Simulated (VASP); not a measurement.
# MgSe (001), 5 units in VASP, part 2 of 3

Wanted: how MgSe (001), 5 units relaxes, and what it costs to take an electron out.

VASP 6.6.1; PBE; plane waves and PAW (Mg, Se).

So far. Step 2 (Surface relaxation): The run ended after 12 ionic steps, 0.158 eV below its first step, once the forces on the free atoms met EDIFFG = -0.03.

## Step 3: Potential and states of the slab

A static run writes the electrostatic potential without exchange and correlation (LVHAR), which is flat in the vacuum and gives the level to count from. The dipole correction cancels the field that unlike faces would set up across the vacuum.

The input, INCAR:

```
SYSTEM = MgSe
PREC = Normal
ENCUT = 300
EDIFF = 1E-06
NELM = 120
ISMEAR = 0
SIGMA = 0.05
LREAL = .FALSE.
ALGO = Fast
GGA = PE
NBANDS = 44
LORBIT = 11
LWAVE = .FALSE.
LCHARG = .TRUE.
IDIPOL = 3
LDIPOL = .TRUE.
DIPOL = 0.5 0.5 0.5
LVHAR = .TRUE.
LVACPOTAV = .TRUE.
LELF = .TRUE.
NEDOS = 1500
```

The input, POSCAR:

```
MgSe
1.0
    3.8608030300      0.0000000000      0.0000000000
    0.0000000000      3.8608030300      0.0000000000
    0.0000000000      0.0000000000     28.9200000000
Mg Se
5 5
Direct
    0.5000000000      0.5000000000      0.3146194104
    0.0000000000      0.0000000000      0.4016961385
    0.5000000000      0.5000000000      0.5000000000
    0.0000000000      0.0000000000      0.5983038615
    0.5000000000      0.5000000000      0.6853805896
    0.0000000000      0.0000000000      0.3055329535
    0.5000000000      0.5000000000      0.4055938949
    0.0000000000      0.0000000000      0.5000000000
    0.5000000000      0.5000000000      0.5944061051
    0.0000000000      0.0000000000      0.6944670465
```

The input, KPOINTS:

```
Automatic mesh
0
Gamma
8 8 1
0 0 0
```

The input, KPOINTS_OPT:

```
Line mode
14
Line-mode
Reciprocal
  0.50000000   0.50000000   0.00000000 M
  0.00000000   0.00000000   0.00000000 GAMMA

  0.00000000   0.00000000   0.00000000 GAMMA
  0.00000000   0.50000000   0.00000000 X

  0.00000000   0.50000000   0.00000000 X
  0.50000000   0.50000000   0.00000000 M
```

Potentials, in the order of the species: Mg and Se (PBE family, release 64).

Run with:

```sh
> mpirun -np 4 vasp_std
```

Log:

```text
[banner, memory and clock lines left out]
running    4 mpi-ranks, on    1 nodes
 distrk:  each k-point on    4 cores,    1 groups
 distr:  one band on    1 cores,    4 groups

 POSCAR found type information on POSCAR MgSe
 POSCAR found :  2 types and      10 ions
 LDA part: xc-table for (Slater+PW92), standard interpolation
 POSCAR, INCAR and KPOINTS ok, starting setup
 FFT: planning ... GRIDC
 FFT: planning ... GRID_SOFT
 FFT: planning ... GRID
 WAVECAR not read
 entering main loop
       N       E                     dE             d eps       ncg     rms          rms(c)
DAV:   1     0.166860626308E+03    0.16686E+03   -0.95700E+03  1320   0.440E+02
DAV:   2    -0.159227403190E+02   -0.18278E+03   -0.17318E+03  1844   0.112E+02
DAV:   3    -0.381488473962E+02   -0.22226E+02   -0.21999E+02  1616   0.398E+01
DAV:   4    -0.386979219223E+02   -0.54907E+00   -0.54854E+00  1768   0.744E+00
DAV:   5    -0.387063381058E+02   -0.84162E-02   -0.84150E-02  1652   0.890E-01    0.678E+00
RMM:   6    -0.371439284573E+02    0.15624E+01   -0.15850E+00  1449   0.278E+00    0.425E+00
RMM:   7    -0.368900911827E+02    0.25384E+00   -0.13333E+00  1574   0.263E+00    0.190E+00
RMM:   8    -0.368790512886E+02    0.11040E-01   -0.90618E-02  1627   0.866E-01    0.374E-01
RMM:   9    -0.368769816208E+02    0.20697E-02   -0.94789E-03  1759   0.292E-01    0.147E-01
RMM:  10    -0.368771000168E+02   -0.11840E-03   -0.21588E-03  1680   0.146E-01    0.750E-02
RMM:  11    -0.368771530362E+02   -0.53019E-04   -0.39783E-04  1750   0.696E-02    0.565E-02
RMM:  12    -0.368773204457E+02   -0.16741E-03   -0.28913E-04  1722   0.427E-02    0.548E-02
RMM:  13    -0.368774012735E+02   -0.80828E-04   -0.44222E-05  1768   0.202E-02    0.354E-02
RMM:  14    -0.368776379130E+02   -0.23664E-03   -0.38480E-05  1778   0.155E-02    0.942E-03
RMM:  15    -0.368777275747E+02   -0.89662E-04   -0.10419E-05  1728   0.752E-03    0.253E-03
RMM:  16    -0.368777821245E+02   -0.54550E-04   -0.48684E-06  1647   0.460E-03    0.307E-03
RMM:  17    -0.368777954855E+02   -0.13361E-04   -0.96382E-07  1530   0.207E-03    0.259E-03
RMM:  18    -0.368778060086E+02   -0.10523E-04   -0.52493E-07  1523   0.142E-03    0.618E-04
RMM:  19    -0.368778140213E+02   -0.80127E-05   -0.15752E-07  1307   0.801E-04    0.943E-04
RMM:  20    -0.368778196400E+02   -0.56187E-05   -0.10430E-07  1295   0.762E-04    0.358E-04
RMM:  21    -0.368778218327E+02   -0.21926E-05   -0.30618E-08  1190   0.567E-04    0.112E-04
RMM:  22    -0.368778223411E+02   -0.50847E-06   -0.10127E-08  1120   0.504E-04
|                                                                             |
|           W    W    AA    RRRRR   N    N  II  N    N   GGGG   !!!           |
|           W    W   A  A   R    R  NN   N  II  NN   N  G    G  !!!           |
|           W    W  A    A  R    R  N N  N  II  N N  N  G       !!!           |
|           W WW W  AAAAAA  RRRRR   N  N N  II  N  N N  G  GGG   !            |
|           WW  WW  A    A  R   R   N   NN  II  N   NN  G    G                |
|           W    W  A    A  R    R  N    N  II  N    N   GGGG   !!!           |
|                                                                             |
|     Did not find any points to average over, which means that no vacuum     |
|     field-free region was found. Please increase the size of  your cell     |
|     in the dimension of the dipole correction to obtain accurate            |
|     workfunction values.                                                    |
|                                                                             |

   1 F= -.36877822E+02 E0= -.36877822E+02  d E =-.199890E-10
 Start KPOINTS_OPT (optional k-point list driver)
k-point batch [1-15\42]
       N       E                     dE             ncg
DAV:   1    -0.596829304930E+03   -0.83926E+04     1320
DAV:   2    -0.309882832560E+04   -0.25020E+04     1776
DAV:   3    -0.340962361043E+04   -0.31080E+03     1672
DAV:   4    -0.341722484648E+04   -0.76012E+01     1664
DAV:   5    -0.341734662059E+04   -0.12177E+00     1648
DAV:   6    -0.341734938173E+04   -0.27611E-02     1688
DAV:   7    -0.341734948171E+04   -0.99982E-04     1736
DAV:   8    -0.341734948480E+04   -0.30866E-05     1448
DAV:   9    -0.341734948501E+04   -0.20490E-06     1088
[...]
k-point batch [31-42\42]
       N       E                     dE             ncg
DAV:   1     0.168708899209E+04   -0.11940E+05     1056
DAV:   2    -0.276904857568E+03   -0.19640E+04     1416
DAV:   3    -0.508469622792E+03   -0.23156E+03     1280
DAV:   4    -0.514265854799E+03   -0.57962E+01     1376
DAV:   5    -0.514357192194E+03   -0.91337E-01     1360
DAV:   6    -0.514359243610E+03   -0.20514E-02     1372
DAV:   7    -0.514359312345E+03   -0.68735E-04     1348
DAV:   8    -0.514359315456E+03   -0.31113E-05     1328
DAV:   9    -0.514359315594E+03   -0.13764E-06      924
```

Elapsed: 33 s, on 4 MPI ranks of Intel Xeon 6975P-C (Granite Rapids), shared host; peak memory 0.68 GiB; 2.1 min of CPU time.

OUTCAR, selected parts (step 3):

```text
The static configuration has the point symmetry D_4h.

 Found     15 irreducible k-points:

   k-points           NKPTS =     15   k-points in BZ     NKDIM =     15   number of bands    NBANDS=     44

   NELECT =      40.0000    total number of electrons

 E-fermi :  -1.1423

 k-point     1 :       0.0000    0.0000    0.0000
  band No.  band energies     occupation
    ...
     16      -1.6987      2.00000
     17      -1.6987      2.00000
     18      -1.6918      2.00000
     19      -1.3643      2.00000
     20      -1.3643      2.00000
     21       0.7979      0.00000
     22       1.1066      0.00000
     23       1.2906      0.00000
     24       2.0780      0.00000
     25       2.6002      0.00000
    ...

 k-point     2 :       0.1250    0.0000    0.0000
  band No.  band energies     occupation
    ...
     16      -1.9581      2.00000
     17      -1.7227      2.00000
     18      -1.6627      2.00000
     19      -1.4445      2.00000
     20      -1.3576      2.00000
     21       1.3282      0.00000
     22       1.7102      0.00000
     23       1.7266      0.00000
     24       2.3814      0.00000
     25       2.8393      0.00000
    ...

  Total       -1.0354664     -1.0354664      0.2164339      0.0000000     -0.0000000      0.0000000
  in kB       -3.8485134     -3.8485134      0.8044190      0.0000000     -0.0000000      0.0000000
  external PRESSURE =      -2.2975359 kB  Pullay stress =       0.0000000 kB

 POSITION                                       TOTAL-FORCE (eV/Angst)
 -----------------------------------------------------------------------------------
      1.93040      1.93040      9.09879         0.000000      0.000000     -0.011856
      0.00000      0.00000     11.61705         0.000000      0.000000     -0.006814
      1.93040      1.93040     14.46000         0.000000      0.000000     -0.000000
      0.00000      0.00000     17.30295         0.000000      0.000000      0.006814
      1.93040      1.93040     19.82121         0.000000      0.000000      0.011856
      0.00000      0.00000      8.83601         0.000000     -0.000000     -0.010289
      1.93040      1.93040     11.72978         0.000000      0.000000      0.007123
      0.00000      0.00000     14.46000         0.000000      0.000000     -0.000000
      1.93040      1.93040     17.19022         0.000000      0.000000     -0.007123
      0.00000      0.00000     20.08399         0.000000      0.000000      0.010289
 -----------------------------------------------------------------------------------
    total drift:                               -0.000000     -0.000000     -0.000000

  FREE ENERGIE OF THE ION-ELECTRON SYSTEM (eV)
  ---------------------------------------------------
  free  energy   TOTEN  =       -36.8778223411 eV

  energy  without entropy=      -36.8778223411  energy(sigma->0) =      -36.87782234

 vacuum level on the upper side and lower side of the slab         3.983         3.983

[... 8 parts as in an earlier step ...]

[... 6 further parts left out ...]
```

This step gave:

- electronic cycles: 22
- Fermi energy: -1.142 eV
- least gap on mesh and path: 1.812 eV
- least direct gap on mesh and path: 2.162 eV
- vacuum levels: 3.983, 3.983 eV
- ionisation potentials of the upper and lower face: 5.339, 5.339 eV
- electron affinities of the upper and lower face: 3.527, 3.527 eV

The electronic bands at the labelled points (eV, zero at the valence-band top; v1 is the highest filled band, c1 the lowest empty one):

| point | v4 | v3 | v2 | v1 | c1 | c2 | c3 | c4 |
| --- | --- | --- | --- | --- | --- | --- | --- | --- |
| M | -1.90 | -1.88 | -1.08 | -0.91 | 1.81 | 2.21 | 2.49 | 3.51 |
| 0.54 of the way | -1.01 | -0.59 | -0.46 | -0.35 | 4.26 | 4.38 | 4.68 | 4.96 |
| Γ | -0.34 | -0.34 | -0.01 | -0.01 | 2.15 | 2.46 | 2.65 | 3.43 |
| 0.46 of the way | -0.37 | -0.30 | -0.24 | -0.01 | 3.29 | 3.57 | 3.80 | 4.13 |
| X | -0.44 | -0.30 | -0.18 | -0.18 | 3.91 | 4.21 | 4.33 | 4.85 |
| 0.46 of the way | -1.36 | -1.18 | -0.76 | -0.66 | 3.53 | 3.63 | 3.76 | 3.88 |
| M | -1.90 | -1.88 | -1.08 | -0.91 | 1.81 | 2.21 | 2.49 | 3.51 |

Of the projections kept (Mg, Se), the largest for each band there; the rest of the weight can lie on other orbitals:

| point | v4 | v3 | v2 | v1 | c1 | c2 | c3 | c4 |
| --- | --- | --- | --- | --- | --- | --- | --- | --- |
| M | Se 0.92 | Se 0.83 | Se 0.88 | Se 0.94 | Mg 0.79 | Mg 0.71 | Mg 0.59 | Mg 0.56 |
| Γ | Se 0.95 | Se 0.94 | Se 0.96 | Se 0.96 | Mg 0.64 | Mg 0.52 | Se 0.52 | Mg 0.51 |
| X | Se 0.98 | Se 0.97 | Se 0.97 | Se 0.97 | Se 0.62 | Se 0.71 | Se 0.63 | Se 0.68 |
| M | Se 0.92 | Se 0.83 | Se 0.88 | Se 0.94 | Mg 0.79 | Mg 0.71 | Mg 0.59 | Mg 0.56 |

The density of states has structure finer than the step of the table below, so its rows give means over 1 eV, whole bins alone (the curve runs from -12.0 to 9.76 eV). Peaks (eV: height): total -11.4: 15.7, -3.7: 14.1, 4.3: 13.5, 7.4: 14.3; Mg s -3.7: 0.662, 3.7: 0.774, 4.2: 1.25, 4.9: 1.02; Mg p 6.7: 0.871, 7.0: 0.929, 7.6: 0.900, 8.1: 0.865; Se s -11.4: 11.1; Se p -3.7: 4.48, -1.7: 4.88, -1.1: 5.85, -0.6: 6.05.

Means over bins of 0.084 eV. Density of states against energy, zero at the valence-band top; means over each step; values in states/eV/cell:

| energy (eV) | total | Mg s | Mg p | Se s | Se p | Se d |
| --- | --- | --- | --- | --- | --- | --- |
| -11 | 5.00 | 0.00897 | 0.0202 | 3.55 | 0.00410 | 4.0e-4 |
| -10 | 0 | 0 | 0 | 0 | 0 | 0 |
| -9 | 0 | 0 | 0 | 0 | 0 | 0 |
| -8 | 0 | 0 | 0 | 0 | 0 | 0 |
| -7 | 0 | 0 | 0 | 0 | 0 | 0 |
| -6 | 0 | 0 | 0 | 0 | 0 | 0 |
| -5 | 0.121 | 0.00962 | 1.9e-4 | 5.0e-4 | 0.0351 | 2.5e-5 |
| -4 | 5.90 | 0.322 | 0.0824 | 0.0775 | 1.84 | 0.00643 |
| -3 | 3.92 | 0.154 | 0.0764 | 0.0865 | 1.32 | 0.00690 |
| -2 | 7.12 | 0.128 | 0.176 | 0.0618 | 2.83 | 0.0183 |
| -1 | 9.46 | 0.0486 | 0.170 | 0.0365 | 4.48 | 0.0187 |
| 0 | 3.51 | 0.00239 | 0.0358 | 0.00428 | 1.90 | 0.00264 |
| 1 | 0 | 0 | 0 | 0 | 0 | 0 |
| 2 | 0.332 | 0.0773 | 0.00507 | 0.0106 | 0.00983 | 0.0150 |
| 3 | 1.68 | 0.311 | 0.0497 | 0.0685 | 0.106 | 0.0752 |
| 4 | 5.70 | 0.611 | 0.236 | 0.248 | 0.427 | 0.242 |
| 5 | 6.37 | 0.403 | 0.258 | 0.225 | 0.469 | 0.347 |
| 6 | 7.50 | 0.205 | 0.395 | 0.129 | 0.520 | 0.444 |
| 7 | 9.93 | 0.135 | 0.657 | 0.110 | 0.637 | 0.666 |
| 8 | 9.72 | 0.126 | 0.584 | 0.102 | 0.882 | 0.654 |
| 9 | 5.56 | 0.110 | 0.245 | 0.0337 | 0.627 | 0.325 |

The planar average of the electrostatic potential oscillates, so the rows of the table below give means over windows of 2.75 Å about each position, cut where the curve ends. Its maxima inside the range that stand out by 2 % of the span (Å: eV): 10.3: 2.51, 13.1: 3.03, 15.8: 3.03, 18.6: 2.51. Its minima: 9.0: -9.64, 11.7: -9.85, 14.5: -9.71, 17.2: -9.85, 20.0: -9.64.

Zero at the Fermi level. Planar average of the electrostatic potential against height; means over each step:

| height (Å) | planar average of the electrostatic potential (eV) |
| --- | --- |
| 1.38 | 5.13 |
| 4.12 | 5.13 |
| 6.88 | 4.01 |
| 9.62 | -3.23 |
| 12.38 | -3.14 |
| 15.12 | -3.07 |
| 17.88 | -3.35 |
| 20.62 | -2.32 |
| 23.38 | 5.10 |
| 26.12 | 5.13 |

Density of states in the PAW spheres, an atom over height of the layer and energy from the Fermi level.

Values in states/eV, 22 rows by 9 columns, each cell a mean:
```
0.00 0.00 0.00 0.00 0.00 0.00 0.00 0.00 0.00
0.02 0.00 0.00 0.03 0.03 0.03 0.00 0.00 0.02
0.63 0.03 0.02 0.48 0.42 0.48 0.02 0.03 0.63
1.19 0.04 0.05 0.86 0.56 0.86 0.05 0.04 1.19
1.26 0.06 0.08 0.89 0.43 0.89 0.08 0.06 1.26
0.51 0.05 0.06 0.68 0.45 0.68 0.06 0.05 0.51
0.70 0.07 0.06 0.73 0.36 0.73 0.06 0.07 0.70
0.53 0.07 0.05 0.49 0.26 0.49 0.05 0.07 0.53
0.42 0.06 0.05 0.32 0.19 0.32 0.05 0.06 0.42
0.16 0.03 0.04 0.24 0.08 0.24 0.04 0.03 0.16
0.39 0.09 0.06 0.48 0.16 0.48 0.06 0.09 0.39
0.44 0.13 0.12 0.82 0.36 0.82 0.12 0.13 0.44
0.13 0.04 0.08 0.41 0.19 0.41 0.08 0.04 0.13
0.04 0.01 0.03 0.13 0.09 0.13 0.03 0.01 0.04
0.00 0.00 0.00 0.00 0.00 0.00 0.00 0.00 0.00
0.00 0.00 0.00 0.00 0.00 0.00 0.00 0.00 0.00
0.00 0.00 0.00 0.00 0.00 0.00 0.00 0.00 0.00
0.00 0.00 0.00 0.00 0.00 0.00 0.00 0.00 0.00
0.00 0.00 0.00 0.00 0.00 0.00 0.00 0.00 0.00
0.00 0.00 0.00 0.00 0.00 0.00 0.00 0.00 0.00
0.00 0.00 0.00 0.00 0.00 0.00 0.00 0.00 0.00
0.00 0.00 0.00 0.00 0.00 0.00 0.00 0.00 0.00
```
Columns: height of the layer (Å) from 8.8 to 20.1 (not evenly spaced); rows upwards: energy from the Fermi level (eV) from -7.9 to 0.5.

ELF in the ca plane at fractional y = 0.000, with atoms of Mg and Se within 0.2 Å of it. It is the smooth field of the valence electrons, not physical close to the nuclei.

Ten even steps from '0' (0.00) to '9' (0.87), each cell a mean:
```
00000000000000014689987899850000369997799862
00000000000000013579999998520000147999999631
00000000000000001357899875211111113689986311
00000000000000000123455431001111001245542000
00000000000000000000111110000111000011110000
00000000000000000012233321001111000123321000
00000000000000001246788763101111012578874200
00000000000001012478999987421000126899998521
00000000000000013689988999740000258998899852
00000000000000024689975799861000479985599973
```
Columns run along c (16.0 Å, from fractional 0.03 to 0.59 of the cell), rows up along a (3.9 Å). Atoms in or near the plane, at fractional coordinates: Mg at (0.40, 0.00), Se at (0.31, 0.00), Se at (0.50, 0.00).

Valence density in the ca plane at fractional y = 0.000, with atoms of Mg and Se within 0.2 Å of it. It is the smooth field of the valence electrons, not physical close to the nuclei.

Ten even steps from '0' (-0.12 e/Å³) to '9' (0.82 e/Å³), each cell a mean:
```
11111111111111111136964984321111235984895321
11111111111111111124799863221111224799964221
11111111111111111112456532212221122356532211
11111111111111111112233221112221112223221111
11111111111111111111122211112221111122211111
11111111111111111111222221112221111222221111
11111111111111111112344322112221112334322112
11111111111111111123688743221111223578753221
11111111111111111125998974221111235898984221
11111111111111111136931895321111236960696321
```
Columns run along c (16.0 Å, from fractional 0.03 to 0.59 of the cell), rows up along a (3.9 Å). Atoms in or near the plane, at fractional coordinates: Mg at (0.40, 0.00), Se at (0.31, 0.00), Se at (0.50, 0.00).

Electrostatic potential energy in the ca plane at fractional y = 0.000, with atoms of Mg and Se within 0.2 Å of it. With pseudopotentials it is smooth inside the atoms' cores, unlike the true potential.

Ten even steps from '0' (-44 eV) to '9' (4 eV), each cell a mean:
```
99999999999999999997111058864345888302038875
99999999999999999998521489986557899721279987
99999999999999999999988899998888999988899998
99999999999999999999999999999999999999999999
99999999999999999999999999999999999999999999
99999999999999999999999999999999999999999999
99999999999999999999999999999889999999999999
99999999999999999999855789987678999864689988
99999999999999999998300179875446898500058986
99999999999999999997024048864335788215028875
```
Columns run along c (16.0 Å, from fractional 0.03 to 0.59 of the cell; values clipped at the 3rd and 97th percentile), rows up along a (3.9 Å). Atoms in or near the plane, at fractional coordinates: Mg at (0.40, 0.00), Se at (0.31, 0.00), Se at (0.50, 0.00).

The map of layer states is cut here 0.5 eV above the Fermi level, so it leaves out the states above that.

The vacuum level lies 5.34 eV above the highest filled level at the upper face; both faces agree, as the slab has next to no dipole.

The program found no field-free point at its default tolerance, but its printed level agrees with the flat part of the planar average.

[end of part 2 of 3]

[Lines on the potential files, build, host, timing and source positions are cut from VASP's logs without a mark.]

[Logs are printed without paths, hosts, clocks, repeated set-up lines and the standing remarks that a program may print on its own settings, such as how far it seeks lower states.]

[Hosts, paths, dates, database ids (printed as entryN), source tags and the programs' standing remarks are cut or masked in the printed files.]

[Runs that stopped without an error message from VASP are left out.]

[In band tables of VASP the shares of atoms and orbitals are scaled to a sum of 1 inside the atoms' spheres.]
